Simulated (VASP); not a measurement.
Method: RPBE GGA, VASP's PBE PAW potentials (set 64) (plane waves; VASP).

The input files of a VASP run:

File KPOINTS:
```
K-points
0
G
9 9 6
0 0 0
```

File POSCAR:
```
MnAs
1
    1.8919554040    -3.2769623675     0.0000000000
    1.8919554040     3.2769623675     0.0000000000
    0.0000000000     0.0000000000     5.6380586015
Mn As
2 2
Direct
  0.0000000000   0.0000000000   0.5000000000
  0.0000000000   0.0000000000   0.0000000000
  0.3333330000   0.6666670000   0.2500000000
  0.6666670000   0.3333330000   0.7500000000
```

INCAR:
```
# general
SYSTEM  = MnAs
PREC    = Accurate
ENCUT   = 520   # plane-wave cut-off (eV)
LREAL   = F   # projection in real space or not
LASPH   = T   # aspherical one-centre terms

# electronic loop
EDIFF   = 1E-7   # SCF stop (eV)
NELM    = 100
ALGO    = Normal
LMAXMIX = 4   # l cut-off of mixed one-centre charges

# smearing
ISMEAR  = 1
SIGMA   = 0.1   # width (eV)

# functional
GGA     = RP

# spin
ISPIN   = 2   # spin-polarised
MAGMOM  = 2*3.2 2*-0.1

# ions
IBRION  = 2
NSW     = 30
ISIF    = 4
EDIFFG  = -0.01   # ionic stop

# output
LWAVE   = F
LCHARG  = F
LORBIT  = 10
```

POTCAR, in this order: Mn_pv As (PBE.64 set). Program: vasp_std.

What VASP printed:

File OSZICAR:
```
       N       E                     dE             d eps       ncg     rms          rms(c)
DAV:   1     0.338141240727E+03    0.33814E+03   -0.19902E+04  5072   0.152E+03
DAV:   2    -0.843345453459E+01   -0.34657E+03   -0.33545E+03  4849   0.424E+02
DAV:   3    -0.287251243395E+02   -0.20292E+02   -0.19688E+02  5969   0.107E+02
DAV:   4    -0.292152831712E+02   -0.49016E+00   -0.48653E+00  5252   0.152E+01
DAV:   5    -0.292219818222E+02   -0.66987E-02   -0.66963E-02  5582   0.213E+00    0.164E+01
DAV:   6    -0.306296439427E+02   -0.14077E+01   -0.43669E+01  5103   0.650E+01    0.229E+01
DAV:   7    -0.264854686910E+02    0.41442E+01   -0.16386E+01  4903   0.453E+01    0.600E+00
DAV:   8    -0.266804290796E+02   -0.19496E+00   -0.11936E+00  5020   0.608E+00    0.360E+00
DAV:   9    -0.266746349605E+02    0.57941E-02   -0.31942E-01  5155   0.485E+00    0.216E+00
DAV:  10    -0.266880831241E+02   -0.13448E-01   -0.46148E-02  5084   0.159E+00    0.131E+00
DAV:  11    -0.266960517642E+02   -0.79686E-02   -0.19653E-02  5441   0.126E+00    0.271E-01
DAV:  12    -0.266963498990E+02   -0.29813E-03   -0.20823E-03  5046   0.321E-01    0.840E-02
DAV:  13    -0.266963001795E+02    0.49720E-04   -0.22776E-04  5166   0.994E-02    0.822E-02
DAV:  14    -0.266963408841E+02   -0.40705E-04   -0.11039E-04  5254   0.939E-02    0.136E-02
DAV:  15    -0.266963405622E+02    0.32189E-06   -0.11533E-05  4960   0.194E-02    0.103E-02
DAV:  16    -0.266963399811E+02    0.58112E-06   -0.14166E-06  5016   0.751E-03    0.561E-03
DAV:  17    -0.266963402299E+02   -0.24883E-06   -0.74470E-07  5015   0.640E-03    0.116E-03
DAV:  18    -0.266963403392E+02   -0.10928E-06   -0.86764E-08  2671   0.189E-03    0.818E-04
DAV:  19    -0.266963403911E+02   -0.51913E-07   -0.23414E-08  2445   0.119E-03
   1 F= -.26696340E+02 E0= -.26697255E+02  d E =-.266963E+02  mag=     6.6268
       N       E                     dE             d eps       ncg     rms          rms(c)
DAV:   1    -0.266966040912E+02   -0.26375E-03   -0.76100E-03  4882   0.672E-01    0.111E-01
DAV:   2    -0.266964450208E+02    0.15907E-03   -0.30840E-04  5334   0.185E-01    0.656E-02
DAV:   3    -0.266964136590E+02    0.31362E-04   -0.13458E-04  5113   0.134E-01    0.521E-02
DAV:   4    -0.266963950076E+02    0.18651E-04   -0.40579E-05  5393   0.622E-02    0.146E-02
DAV:   5    -0.266963950092E+02   -0.16362E-08   -0.36801E-06  5069   0.142E-02    0.621E-03
DAV:   6    -0.266963954901E+02   -0.48090E-06   -0.33016E-07  4351   0.508E-03    0.287E-03
DAV:   7    -0.266963957111E+02   -0.22104E-06   -0.12832E-07  3138   0.377E-03    0.112E-03
DAV:   8    -0.266963957696E+02   -0.58459E-07   -0.19128E-08  2416   0.145E-03
   2 F= -.26696396E+02 E0= -.26697307E+02  d E =-.553785E-04  mag=     6.6263
```

### OUTCAR
```
------------------------ aborting loop because EDIFF is reached ----------------------------------------
  FORCE on cell =-STRESS in cart. coord.  units (eV):
  Direction    XX          YY          ZZ          XY          YZ          ZX
  --------------------------------------------------------------------------------------
  Total       -0.5111202     -0.5111200     -0.5605098     -0.0000000     -0.0000000      0.0000000
  in kB      -11.7136342    -11.7136305    -12.8455249     -0.0000000     -0.0000000      0.0000000
  external PRESSURE =     -12.0909299 kB  Pullay stress =       0.0000000 kB
  volume of cell :       69.91
      direct lattice vectors                 reciprocal lattice vectors
     1.892677675 -3.278213383  0.000000000     0.264175991 -0.152522103  0.000000000
     1.892677675  3.278213383  0.000000000     0.264175991  0.152522103 -0.000000000
     0.000000000  0.000000000  5.633756297    -0.000000000  0.000000000  0.177501466
 POSITION                                       TOTAL-FORCE (eV/Angst)
 -----------------------------------------------------------------------------------
      3.78536      0.00000      2.81688        -0.000000     -0.000000     -0.000000
      3.78536      0.00000      0.00000        -0.000000     -0.000000     -0.000000
      1.89268      1.09274      1.40844         0.000000     -0.000000      0.000000
      1.89268     -1.09274      4.22532        -0.000000      0.000000     -0.000000
 -----------------------------------------------------------------------------------
    total drift:                                0.000000      0.000000      0.000000
  FREE ENERGIE OF THE ION-ELECTRON SYSTEM (eV)
  ---------------------------------------------------
  free  energy   TOTEN  =       -26.6963957696 eV

  energy  without entropy=      -26.6991296873  energy(sigma->0) =      -26.69730708

 total charge

# of ion       s       p       d       tot
------------------------------------------
    1        0.275   6.231   5.020  11.525
    2        0.275   6.231   5.020  11.525
    3        1.228   1.498   0.044   2.769
    4        1.228   1.498   0.044   2.769
--------------------------------------------------
tot          3.005  15.456  10.128  28.589

 magnetization (x)

# of ion       s       p       d       tot
------------------------------------------
    1        0.038   0.028   3.310   3.375
    2        0.038   0.028   3.310   3.375
    3        0.013  -0.158   0.008  -0.137
    4        0.013  -0.158   0.008  -0.137
--------------------------------------------------
tot          0.102  -0.262   6.637   6.477

 reached required accuracy - stopping structural energy minimisation
```
(Selected blocks of OUTCAR.)

File CONTCAR:
```
MnAs
   1.00000000000000
     1.8926776747418081   -3.2782133831339615    0.0000000000000000
     1.8926776747418081    3.2782133831339615    0.0000000000000000
     0.0000000000000000    0.0000000000000000    5.6337562969725710
  Mn              As
     2     2
Direct
     1.0000000000000000    1.0000000000000000    0.5000000000000000
     1.0000000000000000    1.0000000000000000    0.0000000000000000
     0.3333330000000032    0.6666669999999968    0.2500000000000000
     0.6666669999999968    0.3333330000000032    0.7500000000000000
```

The compound is MnAs in the NiAs type structure. This cell is one point of a volume scan, at 1.03 of the reference volume. Symmetry was kept, so distortions that lower it aren't found.
